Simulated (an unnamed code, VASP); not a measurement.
**One calculation of AlBSb2, two programs**

The input INCAR:

```
SYSTEM = AlBSb2
ALGO     = Normal         ! electronic algorithm
EDIFF    = 1E-6           ! SCF threshold, eV
ENCUT    = 520            ! plane-wave cutoff, eV
GGA      = PE             ! functional
ISIF     = 2              ! what is computed and relaxed
ISMEAR   = -1             ! smearing method
LASPH    = .True.         ! aspherical terms in the spheres
LCHARG   = .False.        ! write CHGCAR
LREAL    = .False.        ! projectors in reciprocal space
LWAVE    = .False.        ! write WAVECAR
NBANDS   = 16             ! bands
NELM     = 100            ! most SCF steps
PREC     = Accurate       ! precision mode
SIGMA    = 0.02           ! smearing width, eV
```

The input KPOINTS:

```
k-points
0
Gamma
  6 6 4
  0 0 0
```

POSCAR

```
AlBSb2
1.0
    3.8626498698      0.0000000000      0.0000000000
    0.0000000000      3.8626498698      0.0000000000
    0.0000000000      0.0000000000      5.6689709917
B Sb Al
1 2 1
Direct
    0.0000000000      0.0000000000      0.0000000000
    0.0000000000      0.5000000000      0.2133692718
    0.5000000000      0.0000000000      0.7866307282
    0.5000000000      0.5000000000      0.5000000000
```

Input for the unnamed code:

```yaml
crystal:
  lattice:
    - [3.8626498698, 0.0, 0.0]
    - [0.0, 3.8626498698, 0.0]
    - [0.0, 0.0, 5.6689709917]
  atoms:
    - { symbol: B, position: [0.0, 0.0, 0.0] }
    - { symbol: Sb, position: [0.0, 0.5, 0.2133692718] }
    - { symbol: Al, position: [0.5, 0.5, 0.5] }
    - { symbol: Sb, position: [0.5, 0.0, 0.7866307282] }
kpoints:
  mp_grid: { grid: [6, 6, 4] }
  band_path:
    path:
      - [0.0, 0.0, 0.0]
      - [0.0, 0.5, 0.0]
      - [0.5, 0.5, 0.0]
      - [0.0, 0.0, 0.5]
      - [0.0, 0.5, 0.5]
      - [0.5, 0.5, 0.5]
    npoints: 1
hamiltonian:
  xc: pbe
scf:
  occupations: { method: fermi_dirac, width: 0.02 }
  n_extra_bands: 5
output:
  forces: true
  stress: true
  eigenvalues: true
```

Change from the starting cell: hydrostatic strain -3.6%.

Alike in both runs: task single point; functional PBE; k mesh 6 × 6 × 4; occupations fermi-dirac, width 0.02 eV; no spin polarisation.

|  | VASP | unnamed code |
| --- | --- | --- |
| version | VASP 6.6.1 | unnamed code |
| potentials or method | VASP PAW PBE potentials, release 64 (B, Sb, Al) | plane waves, PAW |
| plane-wave cutoff (eV) | 520 | 420 |
| valence electrons in the cell | 16 | 36 |

The unnamed code gave:

```
pressure (GPa)                                  : 10.9
largest component of the traceless stress (GPa) : 0.68
rms of the force components (eV/Å)              : 0.058
```

Which values does VASP return?

Pressure (GPa): 11.4; largest component of the traceless stress (GPa): 0.69; rms of the force components (eV/Å): 0.057.

The two sets of potentials don't hold the same shells in valence.

Spin-orbit coupling is left out, which matters for the levels of Sb.
